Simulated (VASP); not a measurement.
Calculation: PBEsol GGA, VASP's PBE PAW potentials (set 64) (plane waves; VASP).

A VASP calculation is set up with these files.

KPOINTS:
```
Automatic mesh
0
Gamma
11 11 11
0 0 0
```

### INCAR
```
! general
SYSTEM =MgSe
PREC   =Accurate
ENCUT  =400   ! plane-wave cut-off (eV)
LREAL  =.False.   ! projection in real space or not
LASPH  =.True.
NBANDS =24

! electronic loop
EDIFF  =1E-7
NELM   =100   ! most electronic steps
ALGO   =Normal   ! blocked Davidson
LMAXMIX=4   ! l cut-off of mixed one-centre charges

! smearing
ISMEAR =0
SIGMA  =0.01

! functional
GGA    =PS   ! PBEsol

! output
LWAVE  =.False.
LCHARG =.False.
NEDOS  =1001   ! DOS grid

! other
LOPTICS=.True.
CSHIFT =0.1
```

File POSCAR:
```
MgSe
1
   -0.0000000000     2.7238224524     2.7238224524
    2.7238224524    -0.0000000000     2.7238224524
    2.7238224524     2.7238224524    -0.0000000000
Mg Se
1 1
Direct
  0.0000000000   0.0000000000   0.0000000000
  0.5000000000   0.5000000000   0.5000000000
```

POTCAR, in this order: Mg Se (PBE.64 set). Program: vasp_std.

The dielectric response may not be converged in the k-mesh; for small gaps it tends to come out too large.

### Question
What does the run give for the energy per atom (σ→0)?

### Answer

| Property | Value |
|---|---|
| energy per atom (σ→0) | -4.053 eV/atom |

**OSZICAR**
```
...
DAV:   7    -0.810816405269E+01    0.45448E-01   -0.13085E-01  3376   0.824E-01    0.874E-01
DAV:   8    -0.810599243332E+01    0.21716E-02   -0.64816E-03  3176   0.237E-01    0.232E-01
DAV:   9    -0.810592945042E+01    0.62983E-04   -0.20967E-04  3312   0.400E-02    0.111E-01
DAV:  10    -0.810592927735E+01    0.17307E-06   -0.38714E-05  3336   0.149E-02    0.350E-02
DAV:  11    -0.810592849118E+01    0.78618E-06   -0.19171E-06  3256   0.388E-03    0.739E-03
DAV:  12    -0.810592854400E+01   -0.52828E-07   -0.29994E-07  3472   0.143E-03
   1 F= -.81059285E+01 E0= -.81059285E+01  d E =-.205360E-32
 imaginary and real dielectric function
```

The compound is MgSe in the rock salt structure. It was relaxed first.
